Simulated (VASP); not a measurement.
A 71-atom supercell of GaN (wurtzite) holds C on the N site with a neighbouring Ga vacancy in charge state +1. It is relaxed twice, with the total moment held at 1 and at 3 μB. The numbers are results of PBE GGA, VASP's PBE PAW potentials (set 64) (plane waves; VASP), not measurements. Settings: PREC = Normal, LREAL = Auto, ISYM = 0, NELECT = 283.0, EDIFF = 1E-5, 400 eV cut-off, 1×1×1 Γ-centred mesh, Gaussian smearing of 0.050 eV, potentials Ga N C.

The cell is charged, with a uniform compensating background. The supercell is sampled at Γ alone, which is coarse: total energies, pressure and levels can be off, energies of defects by several tenths of an eV.

### Question
Which spin state lies lower, and by how much?

### Answer
The state with 1 μB lies lower, by 0.12 eV.

The cell is a supercell with a defect, built from GaN (wurtzite).
